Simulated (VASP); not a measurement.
# A VASP study of MnAlGe (PBEsol): structure first, properties next, part 6 of 10

Aim: relax MnAlGe, then compute properties on the relaxed cell. The start is a cell from a database of measured crystal structures.

VASP 6.6.1, plane waves and PAW; the level of theory is named at each step.

Still holding for the runs below: The magnetic order is the lowest of the few collinear ones that converged above; longer or canted patterns were not tried. The k-mesh is coarse for a metal.

So far, moment of the cell, from the last line of the log (μB): step 2 (magnetic order: ferromagnetic) 3.45; step 8 (full relaxation (PBEsol)) 3.57; step 9 (second relaxation) 3.56; step 10 (single point with fields (PBEsol)) 3.56. The relaxed cell has a = 3.840, c = 5.830 Å (conventional setting).

## Step 11: Band structure (PBEsol)

Level of this step: PBEsol, spin-polarised from a ferromagnetic start; plane waves and PAW (Mn_pv, Al, Ge_d) (VASP).

The mesh alone shows little of the dispersion and can miss band extrema, so KPOINTS_OPT adds a path through the symmetry points after the self-consistent cycle.

INCAR reads:

```
SYSTEM = MnAlGe
PREC = Accurate
ENCUT = 410
EDIFF = 1E-06
NELM = 100
ISMEAR = 1
SIGMA = 0.2
LREAL = .FALSE.
ALGO = Normal
GGA = PS
NBANDS = 52
ISPIN = 2
MAGMOM = 1.805 1.805 -0.017 -0.017 -0.054 -0.054
LASPH = .TRUE.
LMAXMIX = 4
LORBIT = 11
LWAVE = .FALSE.
LCHARG = .FALSE.
KPAR = 8
```

POSCAR reads:

```
MnAlGe
1.0
    3.8396184881      0.0000000000      0.0000000000
    0.0000000000      3.8396184881      0.0000000000
    0.0000000000      0.0000000000      5.8301322117
Mn Al Ge
2 2 2
Direct
    0.0000000000      0.0000000000      0.0000000000
    0.5000000000      0.5000000000      0.0000000000
    0.5000000000      0.0000000000      0.7058810200
    0.0000000000      0.5000000000      0.2941189800
    0.5000000000      0.0000000000      0.2738525020
    0.0000000000      0.5000000000      0.7261474980
```

KPOINTS reads:

```
Automatic mesh
0
Gamma
6 6 4
0 0 0
```

KPOINTS_OPT reads:

```
Line mode
16
Line-mode
Reciprocal
  0.00000000   0.00000000   0.00000000 GAMMA
  0.00000000   0.50000000   0.00000000 X

  0.00000000   0.50000000   0.00000000 X
  0.50000000   0.50000000   0.00000000 M

  0.50000000   0.50000000   0.00000000 M
  0.00000000   0.00000000   0.00000000 GAMMA

  0.00000000   0.00000000   0.00000000 GAMMA
  0.00000000   0.00000000   0.50000000 Z

  0.00000000   0.00000000   0.50000000 Z
  0.00000000   0.50000000   0.50000000 R

  0.00000000   0.50000000   0.50000000 R
  0.50000000   0.50000000   0.50000000 A

  0.50000000   0.50000000   0.50000000 A
  0.00000000   0.00000000   0.50000000 Z

  0.00000000   0.50000000   0.00000000 X
  0.00000000   0.50000000   0.50000000 R

  0.50000000   0.50000000   0.00000000 M
  0.50000000   0.50000000   0.50000000 A
```

The projector-augmented-wave data sets are Mn_pv, Al and Ge_d (PBE family, release 64).

Launch:

```console
> mpirun -np 8 vasp_std
```

Output:

```text
[... set-up lines as in an earlier step ...]
 entering main loop
       N       E                     dE             d eps       ncg     rms          rms(c)
DAV:   1     0.571486729593E+03    0.57149E+03   -0.23860E+04  8820   0.226E+03
DAV:   2     0.468360402613E+02   -0.52465E+03   -0.48476E+03  6248   0.590E+02
DAV:   3    -0.386483943227E+02   -0.85484E+02   -0.82931E+02  6728   0.154E+02
DAV:   4    -0.422692962766E+02   -0.36209E+01   -0.36079E+01  7212   0.348E+01
DAV:   5    -0.423552371368E+02   -0.85941E-01   -0.85928E-01  7156   0.593E+00    0.213E+01
DAV:   6    -0.477176254599E+02   -0.53624E+01   -0.36025E+01  6868   0.426E+01    0.313E+01
DAV:   7    -0.389135340946E+02    0.88041E+01   -0.44538E+01  7076   0.349E+01    0.679E+00
DAV:   8    -0.388715501550E+02    0.41984E-01   -0.77642E-01  7056   0.465E+00    0.312E+00
DAV:   9    -0.388469884125E+02    0.24562E-01   -0.70701E-02  7100   0.158E+00    0.143E+00
DAV:  10    -0.388411846792E+02    0.58037E-02   -0.12905E-02  7568   0.567E-01    0.427E-01
DAV:  11    -0.388393746472E+02    0.18100E-02   -0.31745E-03  6992   0.281E-01    0.168E-01
DAV:  12    -0.388394544507E+02   -0.79803E-04   -0.77302E-04  7280   0.113E-01    0.890E-02
DAV:  13    -0.388394680582E+02   -0.13607E-04   -0.33551E-05  7536   0.294E-02    0.370E-02
DAV:  14    -0.388394697434E+02   -0.16853E-05   -0.92981E-06  6192   0.171E-02    0.138E-02
DAV:  15    -0.388394699175E+02   -0.17410E-06   -0.27519E-06  5616   0.831E-03
   1 F= -.38839470E+02 E0= -.38838856E+02  d E =-.184087E-02  mag=     3.5604
 Start KPOINTS_OPT (optional k-point list driver)
k-point batch [1-30\144]
       N       E                     dE             ncg
DAV:   1    -0.157512163845E+04   -0.35458E+05     8936
DAV:   2    -0.168158923158E+05   -0.15241E+05     6240
DAV:   3    -0.192273047285E+05   -0.24114E+04     6752
DAV:   4    -0.193275798189E+05   -0.10028E+03     7172
DAV:   5    -0.193300714415E+05   -0.24916E+01     7192
DAV:   6    -0.193301707911E+05   -0.99350E-01     7440
DAV:   7    -0.193301761873E+05   -0.53962E-02     8464
DAV:   8    -0.193301762899E+05   -0.10255E-03     7244
DAV:   9    -0.193301762927E+05   -0.28615E-05     4728
DAV:  10    -0.193301762929E+05   -0.14269E-06     3988
[...]
k-point batch [121-144\144]
       N       E                     dE             ncg
DAV:   1     0.753529676446E+04   -0.44837E+05     7104
DAV:   2    -0.474423523524E+04   -0.12280E+05     4992
DAV:   3    -0.670826398180E+04   -0.19640E+04     5504
DAV:   4    -0.678886460058E+04   -0.80601E+02     6024
DAV:   5    -0.679087829878E+04   -0.20137E+01     5984
DAV:   6    -0.679096448501E+04   -0.86186E-01     6092
DAV:   7    -0.679096900796E+04   -0.45229E-02     6968
DAV:   8    -0.679096910148E+04   -0.93520E-04     6064
DAV:   9    -0.679096910299E+04   -0.15171E-05     4220
DAV:  10    -0.679096910312E+04   -0.12402E-06     3636
```

Wall time 1.7 min (8 MPI ranks of Intel Xeon Platinum 8488C (Sapphire Rapids), shared host); peak memory 3.3 GiB.

OUTCAR, selected parts (step 11):

```text
   k-points           NKPTS =     30   k-points in BZ     NKDIM =     30   number of bands    NBANDS=     52

   NELECT =      60.0000    total number of electrons

 E-fermi :   8.8581

 spin component 1
 k-point     1 :       0.0000    0.0000    0.0000
  band No.  band energies     occupation
    ...
     27       7.0707      1.00000
     28       7.3282      1.00000
     29       7.5030      1.00000
     30       7.5030      1.00000
     31       8.0802      1.00000
     32       9.3527     -0.00131
     33       9.9118     -0.00000
     34      11.7089     -0.00000
     35      11.7089     -0.00000
     36      12.0614     -0.00000
    ...

 k-point     2 :       0.1667    0.0000    0.0000
  band No.  band energies     occupation
    ...
     27       7.1135      1.00000
     28       7.3593      1.00000
     29       7.4389      1.00000
     30       7.9070      1.00000
     31       8.3021      1.00030
     32       9.1711     -0.02470
     33       9.5254     -0.00001
     34      11.2476     -0.00000
     35      11.3923     -0.00000
     36      11.7143     -0.00000
    ...

  Total       -0.0288221     -0.0288221     -0.0231436      0.0000000      0.0000000      0.0000000
  in kB       -0.5372563     -0.5372563     -0.4314061      0.0000000      0.0000000      0.0000000
  external PRESSURE =      -0.5019729 kB  Pullay stress =       0.0000000 kB

 POSITION                                       TOTAL-FORCE (eV/Angst)
 -----------------------------------------------------------------------------------
      0.00000      0.00000      0.00000         0.000000     -0.000000      0.000000
      1.91981      1.91981      0.00000         0.000000      0.000000      0.000000
      1.91981      0.00000      4.11538         0.000000      0.000000     -0.001329
      0.00000      1.91981      1.71475         0.000000      0.000000      0.001329
      1.91981      0.00000      1.59660        -0.000000      0.000000     -0.004278
      0.00000      1.91981      4.23354         0.000000      0.000000      0.004278
 -----------------------------------------------------------------------------------
    total drift:                                0.000000      0.000000      0.000000

  FREE ENERGIE OF THE ION-ELECTRON SYSTEM (eV)
  ---------------------------------------------------
  free  energy   TOTEN  =       -38.8394699175 eV

  energy  without entropy=      -38.8376290515  energy(sigma->0) =      -38.83885630

[... 12 parts as in an earlier step ...]

[... 10 further parts left out ...]
```

Spin-orbit coupling is off here; it would split degenerate levels.

This step gave:

```yaml
bands: 52
pressure: -0.05020 GPa
```

Spin up. The electronic bands at the labelled points (eV, zero at the Fermi level; # counts the bands kept):

| point | #11 | #12 | #13 | #14 | #15 | #16 | #17 | #18 |
| --- | --- | --- | --- | --- | --- | --- | --- | --- |
| Γ | -1.36 | -1.36 | -0.78 | 0.49 | 1.05 | 2.85 | 2.85 | 3.20 |
| 0.47 of the way | -1.35 | -1.11 | -0.63 | 0.23 | 0.25 | 2.23 | 2.69 | 2.77 |
| X | -1.51 | -1.51 | -0.93 | -0.93 | 0.98 | 0.98 | 2.90 | 2.90 |
| 0.53 of the way | -1.57 | -1.57 | -0.98 | -0.98 | 0.05 | 0.05 | 1.87 | 1.87 |
| M | -1.82 | -1.82 | -1.09 | -1.09 | -0.01 | -0.01 | 0.96 | 0.96 |
| 0.47 of the way | -1.41 | -1.23 | -0.54 | -0.17 | 0.11 | 0.29 | 1.59 | 3.05 |
| Γ | -1.36 | -1.36 | -0.78 | 0.49 | 1.05 | 2.85 | 2.85 | 3.20 |
| 0.47 of the way | -1.34 | -1.34 | -0.78 | 0.49 | 1.59 | 1.59 | 1.82 | 2.55 |
| Z | -1.26 | -1.26 | -0.78 | 0.49 | 0.55 | 0.55 | 1.87 | 2.05 |
| 0.53 of the way | -1.20 | -1.17 | -0.46 | 0.03 | 0.90 | 0.93 | 2.25 | 3.56 |
| R | -1.58 | -1.58 | 0.56 | 0.56 | 1.61 | 1.61 | 2.46 | 2.46 |
| 0.47 of the way | -1.65 | -1.65 | -1.00 | -1.00 | 1.07 | 1.07 | 2.80 | 2.80 |
| A | -1.83 | -1.83 | -1.09 | -1.09 | 0.86 | 0.86 | 2.96 | 2.96 |
| 0.47 of the way | -1.41 | -1.24 | -1.23 | -1.07 | 0.81 | 1.86 | 2.16 | 2.17 |
| Z | -1.26 | -1.26 | -0.78 | 0.49 | 0.55 | 0.55 | 1.87 | 2.05 |
| jump to X | -1.51 | -1.51 | -0.93 | -0.93 | 0.98 | 0.98 | 2.90 | 2.90 |
| 0.47 of the way | -1.56 | -1.56 | -0.43 | -0.43 | 1.20 | 1.20 | 2.86 | 2.86 |
| R | -1.58 | -1.58 | 0.56 | 0.56 | 1.61 | 1.61 | 2.46 | 2.46 |
| jump to M | -1.82 | -1.82 | -1.09 | -1.09 | -0.01 | -0.01 | 0.96 | 0.96 |
| 0.53 of the way | -1.83 | -1.83 | -1.09 | -1.09 | 0.56 | 0.56 | 1.76 | 1.76 |
| A | -1.83 | -1.83 | -1.09 | -1.09 | 0.86 | 0.86 | 2.96 | 2.96 |

Of the projections kept (Mn, Al, Ge), the largest for each band there; the rest of the weight can lie on other orbitals:

| point | #11 | #12 | #13 | #14 | #15 | #16 | #17 | #18 |
| --- | --- | --- | --- | --- | --- | --- | --- | --- |
| Γ | Mn 0.97 | Mn 0.97 | Mn 1.00 | Mn 1.00 | Ge 0.61 | Mn 0.50 | Mn 0.50 | Mn 0.85 |
| X | Mn 0.98 | Mn 0.98 | Mn 0.90 | Mn 0.90 | Mn 0.52 | Mn 0.52 | Mn 0.45 | Mn 0.45 |
| M | Mn 0.98 | Mn 0.98 | Mn 0.99 | Mn 0.99 | Mn 0.94 | Mn 0.94 | Mn 0.67 | Mn 0.67 |
| Γ | Mn 0.97 | Mn 0.97 | Mn 1.00 | Mn 1.00 | Ge 0.61 | Mn 0.50 | Mn 0.50 | Mn 0.85 |
| Z | Mn 0.90 | Mn 0.90 | Mn 1.00 | Mn 1.00 | Mn 0.62 | Mn 0.62 | Mn 0.60 | Ge 0.52 |
| R | Mn 0.99 | Mn 0.99 | Mn 0.52 | Mn 0.52 | Mn 0.53 | Mn 0.53 | Mn 0.51 | Mn 0.51 |

Spin down. The electronic bands at the labelled points (eV, zero at the Fermi level; # counts the bands kept):

| point | #9 | #10 | #11 | #12 | #13 | #14 | #15 | #16 |
| --- | --- | --- | --- | --- | --- | --- | --- | --- |
| Γ | -2.14 | -1.33 | -0.89 | -0.87 | 0.40 | 0.40 | 1.04 | 1.53 |
| 0.47 of the way | -1.98 | -1.27 | -0.80 | -0.03 | 0.02 | 0.44 | 1.04 | 1.19 |
| X | -1.23 | -1.23 | -1.06 | -1.06 | 0.08 | 0.08 | 0.50 | 0.50 |
| 0.53 of the way | -2.38 | -2.38 | -1.18 | -1.18 | 0.25 | 0.25 | 0.72 | 0.72 |
| M | -2.90 | -2.90 | -1.86 | -1.86 | 0.23 | 0.23 | 0.78 | 0.78 |
| 0.47 of the way | -2.43 | -1.31 | -1.05 | -0.83 | 0.46 | 0.59 | 0.72 | 1.13 |
| Γ | -2.14 | -1.33 | -0.89 | -0.87 | 0.40 | 0.40 | 1.04 | 1.53 |
| 0.47 of the way | -2.13 | -1.98 | -1.09 | -0.75 | 0.40 | 0.40 | 1.53 | 1.70 |
| Z | -1.81 | -1.64 | -1.64 | -0.56 | 0.40 | 0.40 | 1.40 | 1.40 |
| 0.53 of the way | -1.93 | -1.67 | -1.15 | -0.23 | 0.07 | 0.38 | 0.84 | 0.96 |
| R | -1.62 | -1.62 | -1.33 | -1.33 | 0.06 | 0.06 | 1.11 | 1.11 |
| 0.47 of the way | -2.08 | -2.08 | -1.33 | -1.33 | 0.17 | 0.17 | 0.53 | 0.53 |
| A | -2.22 | -2.22 | -1.39 | -1.39 | 0.23 | 0.23 | 0.78 | 0.78 |
| 0.47 of the way | -2.17 | -1.69 | -1.40 | -0.62 | -0.21 | 0.22 | 0.58 | 0.75 |
| Z | -1.81 | -1.64 | -1.64 | -0.56 | 0.40 | 0.40 | 1.40 | 1.40 |
| jump to X | -1.23 | -1.23 | -1.06 | -1.06 | 0.08 | 0.08 | 0.50 | 0.50 |
| 0.47 of the way | -1.28 | -1.28 | -1.18 | -1.18 | 0.06 | 0.06 | 0.66 | 0.66 |
| R | -1.62 | -1.62 | -1.33 | -1.33 | 0.06 | 0.06 | 1.11 | 1.11 |
| jump to M | -2.90 | -2.90 | -1.86 | -1.86 | 0.23 | 0.23 | 0.78 | 0.78 |
| 0.53 of the way | -2.49 | -2.49 | -1.51 | -1.51 | 0.23 | 0.23 | 0.78 | 0.78 |
| A | -2.22 | -2.22 | -1.39 | -1.39 | 0.23 | 0.23 | 0.78 | 0.78 |

Of the projections kept (Mn, Al, Ge), the largest for each band there; the rest of the weight can lie on other orbitals:

| point | #9 | #10 | #11 | #12 | #13 | #14 | #15 | #16 |
| --- | --- | --- | --- | --- | --- | --- | --- | --- |
| Γ | Mn 0.99 | Ge 0.56 | Mn 0.92 | Mn 0.93 | Mn 0.97 | Mn 0.97 | Ge 0.60 | Mn 1.00 |
| X | Mn 0.89 | Mn 0.89 | Mn 0.76 | Mn 0.76 | Mn 0.98 | Mn 0.98 | Mn 0.89 | Mn 0.89 |
| M | Ge 0.57 | Ge 0.57 | Mn 0.96 | Mn 0.96 | Mn 0.97 | Mn 0.97 | Mn 0.99 | Mn 0.99 |
| Γ | Mn 0.99 | Ge 0.56 | Mn 0.92 | Mn 0.93 | Mn 0.97 | Mn 0.97 | Ge 0.60 | Mn 1.00 |
| Z | Mn 0.41 | Ge 0.59 | Ge 0.59 | Mn 0.95 | Mn 0.97 | Mn 0.97 | Mn 0.74 | Mn 0.74 |
| R | Mn 0.80 | Mn 0.80 | Mn 0.90 | Mn 0.90 | Mn 0.97 | Mn 0.97 | Mn 0.52 | Mn 0.52 |

There is no gap at this level.

[end of part 6 of 10]

[Lines on the potential files, build, host, timing and source positions are cut from VASP's logs without a mark.]

[Logs are printed without paths, hosts, clocks, repeated set-up lines and the standing remarks that a program may print on its own settings, such as how far it seeks lower states.]

[Hosts, paths, dates, database ids (printed as entryN), source tags and the programs' standing remarks are cut or masked in the printed files.]

[A measured line is paired with the nearest computed mode of its activity, which favours agreement.]

[In band tables of VASP the shares of atoms and orbitals are scaled to a sum of 1 inside the atoms' spheres.]
